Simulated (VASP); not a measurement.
# Cs2MoS4 (I4/mmm) in VASP: single point with PBEsol

Aim: the single point of Cs2MoS4 with PBEsol.

Program: VASP 6.6.1. These are calculated values, not measurements. Logs are shortened: lines on timing, memory, paths and dates and some standing lists are left out, and cuts for length are marked.

### 1 The cell of the first run

It takes space group I4/mmm (No. 139, tetragonal). The conventional cell has a = 4.786 Å, b = 4.786 Å, c = 16.875 Å, α = 90.00°, β = 90.00°, γ = 90.00°. Cs (site symmetry 4mm) has 9 S at 3.39 to 3.58 Å and 4 Mo at 4.22 Å within 4.5 Å. Mo (site symmetry 4/mmm) has 6 S at 2.34 to 2.39 Å within 3.1 Å. Within 3.2 Å of S (site symmetry mmm) lie 2 Mo at 2.39 Å. Within 3.1 Å of S (site symmetry 4mm) lie 1 Mo at 2.34 Å.

### 2 Single point, PBEsol

INCAR

```
PREC = Accurate
ENCUT = 500
EDIFF = 1E-6
ISMEAR = -1
SIGMA = 0.03
LREAL = F
LASPH = T
NELM = 120
ALGO = Normal
ISIF = 2
LWAVE = F
LCHARG = F
GGA = PS
NBANDS = 37
GGA_COMPAT = F
```

KPOINTS

```
Automatic mesh
0
Gamma
  6 6 6
```

POSCAR

```
Cs2MoS4
1.0
   -2.3927905512      2.3927905512      8.4373181551
    2.3927905512     -2.3927905512      8.4373181551
    2.3927905512      2.3927905512     -8.4373181551
Cs Mo S
2 1 4
Direct
    0.6490911218      0.6490911218      0.0000000000
    0.3509088782      0.3509088782      0.0000000000
    0.0000000000      0.0000000000      0.0000000000
    0.0000000000      0.5000000000      0.5000000000
    0.5000000000      0.0000000000      0.5000000000
    0.8613660247      0.8613660247      0.0000000000
    0.1386339753      0.1386339753      0.0000000000
```

Potentials or basis: VASP PAW PBE potentials, release 64 (Cs_sv, Mo_sv, S).

Run with:

```
$ cat potpaw_PBE.64/Cs_sv/POTCAR potpaw_PBE.64/Mo_sv/POTCAR potpaw_PBE.64/S/POTCAR > POTCAR
$ mpirun -np 1 vasp_std > vasp.out
```

OUTCAR:

```text
PREC = Accurate
   ENCUT = 500
   EDIFF = 1E-6
   ISMEAR = -1
   LREAL = F
   LASPH = T
   NELM = 120
   ISIF = 2
   GGA = PS

 ion  position               nearest neighbor table
   1  0.649  0.649  0.000-
   2  0.351  0.351  0.000-
   3  0.000  0.000  0.000-   6 2.34   7 2.34   4 2.39   5 2.39   4 2.39   5 2.39
   4  0.000  0.500  0.500-   3 2.39   3 2.39
   5  0.500  0.000  0.500-   3 2.39   3 2.39
   6  0.861  0.861  0.000-   3 2.34
   7  0.139  0.139  0.000-   3 2.34

  LATTYP: Found a body centered tetragonal cell.
 ALAT       =     4.7855811024
 C/A-ratio  =     3.5261415383

  Lattice vectors:

 A1 = (  -2.3927905512,   2.3927905512,   8.4373181551)
 A2 = (   2.3927905512,  -2.3927905512,   8.4373181551)
 A3 = (   2.3927905512,   2.3927905512,  -8.4373181551)

Analysis of symmetry for initial positions (statically):
=====================================================================
 Subroutine PRICEL returns:
 Original cell was already a primitive cell.

 Routine SETGRP: Setting up the symmetry group for a
 body centered tetragonal supercell.

 Subroutine GETGRP returns: Found 16 space group operations
 (whereof 16 operations were pure point group operations)
 out of a pool of 16 trial point group operations.

The static configuration has the point symmetry D_4h.

Analysis of symmetry for dynamics (positions and initial velocities):
=====================================================================
 Subroutine PRICEL returns:
 Original cell was already a primitive cell.

 Routine SETGRP: Setting up the symmetry group for a
 body centered tetragonal supercell.

 Subroutine GETGRP returns: Found 16 space group operations
 (whereof 16 operations were pure point group operations)
 out of a pool of 16 trial point group operations.

The dynamic configuration has the point symmetry D_4h.

 Subroutine INISYM returns: Found 16 space group operations
 (whereof 16 operations are pure point group operations),
 and found     1 'primitive' translations

----------------------------------------------------------------------------------------

                                     Primitive cell

  volume of cell :     193.2297

[... 91 lines left out ...]
   ICHARG =      2    charge: 1-file 2-atom 10-const
   ISPIN  =      1    spin polarized calculation?
   LNONCOLLINEAR =      F non collinear calculations
   LSORBIT =      F    spin-orbit coupling
   LASPH  =      T    aspherical Exc in radial PAW
   ENCUT  =  500.0 eV  36.75 Ry    6.06 a.u.  16.57 16.57 16.57*2*pi/ulx,y,z
   NELM   =    120;   NELMIN=  2; NELMDL= -5     # of ELM steps
   EDIFF  = 0.1E-05   stopping-criterion for ELM
   LREAL  =      F    real-space projection
   EDIFFG = 0.1E-04   stopping-criterion for IOM
   NSW    =      0    number of steps for IOM
   IBRION =     -1    ionic relax: 0-MD 1-quasi-New 2-CG
   NFREE  =      0    steps in history (QN), initial steepest desc. (CG)
   ISIF   =      2    stress and relaxation
   ISYM   =      2    0-nonsym 1-usesym 2-fastsym
   POTIM  = 0.5000    time-step for ionic-motion
   TEBEG  =    0.0;   TEEND  =   0.0 temperature during run
   PSTRESS=    0.0 pullay stress
   NELECT =      56.0000    total number of electrons
   NUPDOWN=      -1.0000    fix difference up-down
   EMIN   =  10.00;   EMAX   =-10.00  energy-range for DOS
   EFERMI =   0.00;   METHOD = LEGACY
   ISMEAR =    -1;   SIGMA  =   0.03  broadening in eV -4-tet -1-fermi 0-gaus
   EFERMI_NEDOS =   21; number of points for ismear=-14 and -15
   IALGO  =     38    algorithm
   IMIX   =      4    mixing-type and parameters
     AMIX     =   0.40;   BMIX     =  1.00
     AMIX_MAG =   1.60;   BMIX_MAG =  1.00
  volume/ion in A,a.u.               =      27.60       186.28
  Fermi-wavevector in a.u.,A,eV,Ry     =   1.083377  2.047286 15.969233  1.173706
  Thomas-Fermi vector in A             =   2.219441
   LORBIT       =      0    0 simple, 1 ext, 2 COOP (PROOUT), +10 PAW based schemes
   GGA     = PS    functional components
   LHFCALC =     F    Hartree Fock is set to
   AEXX    =    0.0000 exact exchange contribution
   IVDW    =     0    specifies the selected vdW correction
   LEPSILON=     F    determine dielectric tensor
   LRPA    =     F    only Hartree local field effects (RPA)
 non-spin polarized calculation
  energy-cutoff  :      500.00
  volume of cell :      193.23
 maximum number of plane-waves:      4951
 NGX is ok and might be reduce to    70
   NGX = 33   NGY = 33   NGZ = 33

 number of electron      55.9999998 magnetization

 Free energy of the ion-electron system (eV)
  ---------------------------------------------------
  ext. energy  EPLUGINS =         0.00000000
  ---------------------------------------------------
  free energy    TOTEN  =       -36.15168065 eV

  energy without entropy =      -36.13174225  energy(sigma->0) =      -36.14171145

 E-fermi :   2.8771     XC(G=0):  -9.2025

 val. band max:        2.8764518561   @ k =   0.5000   0.5000   0.3333
 cond. band min:       2.8838738673   @ k =  -0.1667  -0.3333   0.1667
 fundamental gap:      0.0074220112
 Fermi energy:         2.8771448240

 k-point     1 :       0.0000    0.0000    0.0000
  band No.  band energies     occupation
      1     -59.0551      2.00000
      2     -33.1695      2.00000
      3     -33.1695      2.00000
      4     -33.0795      2.00000
      5     -17.5659      2.00000
      6     -17.5243      2.00000
[... 949 lines left out ...]
     36       8.1837      0.00000
     37       8.4297      0.00000

 [... further k-points ...]
[... 5 lines left out ...]
  --------------------------------------------------------------------------------------
  -------------------------------------------------------------------------------------
  Total        0.1546213      0.1546213      0.1152123      0.0000000      0.0000000      0.0000000
  in kB        1.2820531      1.2820531      0.9552910      0.0000000      0.0000000      0.0000000
  external PRESSURE =       1.1731324 kB  Pullay stress =       0.0000000 kB

 VOLUME and BASIS-vectors are now :
 -----------------------------------------------------------------------------
  energy-cutoff  :      500.00
  volume of cell :      193.23
      direct lattice vectors                 reciprocal lattice vectors
    -2.392790551  2.392790551  8.437318155     0.000000000  0.208961039  0.059260536
     2.392790551 -2.392790551  8.437318155     0.208961039  0.000000000  0.059260536
     2.392790551  2.392790551 -8.437318155     0.208961039  0.208961039  0.000000000

 POSITION                                       TOTAL-FORCE (eV/Angst)
 -----------------------------------------------------------------------------------
      0.00000      0.00000     10.95318        -0.000000     -0.000000      0.014380
      0.00000      0.00000      5.92146         0.000000      0.000000     -0.014380
      0.00000      0.00000      0.00000         0.000000      0.000000      0.000000
      2.39279      0.00000      0.00000         0.000000      0.000000      0.000000
      0.00000      2.39279      0.00000         0.000000      0.000000      0.000000
      0.00000      0.00000     14.53524        -0.000000     -0.000000     -0.005405
      0.00000      0.00000      2.33940        -0.000000     -0.000000      0.005405
 -----------------------------------------------------------------------------------
    total drift:                               -0.000000     -0.000000     -0.000000

  FREE ENERGIE OF THE ION-ELECTRON SYSTEM (eV)
  ---------------------------------------------------
  free  energy   TOTEN  =       -36.1516806493 eV

  energy  without entropy=      -36.1317422525  energy(sigma->0) =      -36.14171145
```

OSZICAR:

```text
N       E                     dE             d eps       ncg     rms          rms(c)
DAV:   1     0.386769747922E+03    0.38677E+03   -0.24779E+04  2316   0.129E+03
DAV:   2    -0.112805582380E+02   -0.39805E+03   -0.38746E+03  2834   0.280E+02
DAV:   3    -0.409443415732E+02   -0.29664E+02   -0.29436E+02  2657   0.744E+01
DAV:   4    -0.414442765036E+02   -0.49993E+00   -0.49912E+00  2776   0.106E+01
DAV:   5    -0.414517762164E+02   -0.74997E-02   -0.74979E-02  2691   0.133E+00    0.255E+01
DAV:   6    -0.401889068799E+02    0.12629E+01   -0.71732E+01  2320   0.248E+01    0.206E+01
DAV:   7    -0.371107711472E+02    0.30781E+01   -0.45895E+01  2398   0.246E+01    0.817E+00
DAV:   8    -0.362305209595E+02    0.88025E+00   -0.18327E+00  2435   0.644E+00    0.309E+00
DAV:   9    -0.361689642841E+02    0.61557E-01   -0.53217E-01  2509   0.281E+00    0.219E+00
DAV:  10    -0.361520986337E+02    0.16866E-01   -0.10739E-01  2516   0.106E+00    0.144E+00
DAV:  11    -0.361502021252E+02    0.18965E-02   -0.15502E-02  2483   0.530E-01    0.316E-01
DAV:  12    -0.361520225547E+02   -0.18204E-02   -0.64161E-03  2702   0.309E-01    0.275E-01
DAV:  13    -0.361514663849E+02    0.55617E-03   -0.24656E-03  2529   0.214E-01    0.720E-02
DAV:  14    -0.361516608573E+02   -0.19447E-03   -0.45179E-04  2488   0.941E-02    0.518E-02
DAV:  15    -0.361516705442E+02   -0.96870E-05   -0.29063E-05  2689   0.241E-02    0.342E-02
DAV:  16    -0.361516813446E+02   -0.10800E-04   -0.82032E-05  2411   0.389E-02    0.120E-02
DAV:  17    -0.361516806493E+02    0.69530E-06   -0.74953E-06  2542   0.114E-02
   1 F= -.36151681E+02 E0= -.36141711E+02  d E =-.199384E-01
```

stdout:

```text
POSCAR found type information on POSCAR CsMoS
 POSCAR found :  3 types and       7 ions
 scaLAPACK will be used
 -----------------------------------------------------------------------------
|                                                                             |
|                                                                             |
|     You enforced a specific xc type in the INCAR file but a different       |
|     I HOPE YOU KNOW WHAT YOU ARE DOING!                                     |
|                                                                             |
 -----------------------------------------------------------------------------

 LDA part: xc-table for (Slater+PW92), standard interpolation
 POSCAR, INCAR and KPOINTS ok, starting setup
 FFT: planning ... GRIDC
 FFT: planning ... GRID_SOFT
 FFT: planning ... GRID
 WAVECAR not read
 entering main loop
```

It took 22 min on 1 thread of Intel Xeon 8259CL, shared host; peak memory 0.8 GiB.

What came out:

| Quantity | Value |
| --- | --- |
| Free energy | -36.1517 eV |
| Pressure | 0.1 GPa |
| Largest force | 0.014 eV/Å |
| Band gap on the k mesh | zero (bands 28 and 29 overlap by 0.39 eV) |

Forces on the atoms (eV/Å):
```
Cs   0.000  0.000  0.014
Cs   0.000  0.000 -0.014
Mo   0.000  0.000  0.000
S    0.000  0.000  0.000
S    0.000  0.000  0.000
S    0.000  0.000 -0.005
S    0.000  0.000  0.005
```

Caveat: the PAW data sets were made with another functional, which shifts forces and pressure a little; spin-orbit coupling is left out, which moves the levels of the heavy elements.
